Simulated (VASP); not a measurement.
HfTeSe:

```xyz
6
Lattice="3.6500 0.0000 0.0000 -1.8250 3.1610 0.0000 0.0000 0.0000 13.6000" Properties=species:S:1:pos:R:3 pbc="T T T"
Hf    0.0000    2.1073    3.4000
Hf    1.8250    1.0537   10.2000
Te    1.8250    1.0537    5.2360
Te    0.0000    2.1073   12.0360
Se    1.8250    1.0537    1.8360
Se    0.0000    2.1073    8.6360
```

The cell was built by a generator and needn't be a form met in nature.

* Program: VASP 6.6.1
* Task: relaxation of cell and atoms
* Functional: PBE
* Potentials or basis: VASP PAW PBE potentials, release 64 (Hf_pv, Te, Se)
* Cutoff: 520 eV
* k mesh: 4 × 4 × 1
* Occupations: gaussian, width 0.15 eV
* Spin: no spin polarisation

At the start: pressure 9.9 GPa; volume 26.15 Å³/atom.

Q: How do energy, volume and symmetry change on relaxing?

A: Over 24 steps the energy falls by 105.8 meV/atom and the volume is 32.08 Å³/atom (+22.7 %); space group P6_3mc (No. 186, to 0.05 Å).

Step by step:
```csv
step,energy change (eV),largest force (eV/Å),pressure (GPa),volume (Å³)
1,0.0000,1.6213,9.88,156.91
2,0.2030,1.8211,-7.32,196.45
3,-0.5382,0.5139,0.04,173.45
4,-0.5386,0.4898,0.02,173.11
5,-0.4183,0.6136,4.39,164.88
6,-0.5385,0.4747,0.32,172.78
7,-0.5672,0.2046,0.31,174.21
8,-0.5729,0.1589,0.28,175.20
9,-0.5797,0.1577,0.21,176.81
10,-0.5835,0.2440,-0.96,181.69
11,-0.5850,0.2002,-0.86,180.23
12,-0.5839,0.1624,-0.60,178.51
13,-0.5871,0.1326,-0.16,178.64
14,-0.5940,0.1019,0.15,179.02
15,-0.5948,0.2809,0.84,179.78
16,-0.5966,0.1892,0.49,179.45
17,-0.5999,0.2005,0.58,180.00
18,-0.6084,0.2116,0.53,181.67
19,-0.6195,0.2304,0.45,184.98
20,-0.6224,0.2440,0.56,186.50
21,-0.6248,0.2669,0.50,189.52
22,-0.6325,0.1403,-0.20,192.49
23,-0.6326,0.1345,-0.15,192.57
24,-0.6346,0.0272,-0.01,192.47
```

Final structure:
```yaml
crystal:
  lattice:
    - [3.80797, 0.00000, 0.00000]
    - [-1.90398, 3.29780, 0.00000]
    - [0.00000, 0.00000, 15.32700]
  atoms:
    - { symbol: Hf, position: [0.33333, 0.66667, 0.24860] }
    - { symbol: Hf, position: [0.66667, 0.33333, 0.74860] }
    - { symbol: Te, position: [0.66667, 0.33333, 0.37479] }
    - { symbol: Te, position: [0.33333, 0.66667, 0.87479] }
    - { symbol: Se, position: [0.66667, 0.33333, 0.14661] }
    - { symbol: Se, position: [0.33333, 0.66667, 0.64661] }
```

Caveat: the k mesh is coarse (spacing up to 0.50 Å⁻¹), so the values aren't converged; the volume moved by over 15 % at a fixed basis, so the end points are rough; this functional lacks dispersion, which binds the layers, so the pressure and a relaxed spacing across them are unreliable, and here the layers came unbound.

Timing: the PBE cell relaxation behind this (6 atoms in its input) took 72 s of wall time on 2 MPI ranks of AMD EPYC 9R45 (Zen 5). Command: `mpirun -np 2 vasp_std > vasp.out`. The host was shared, so the time is rough.
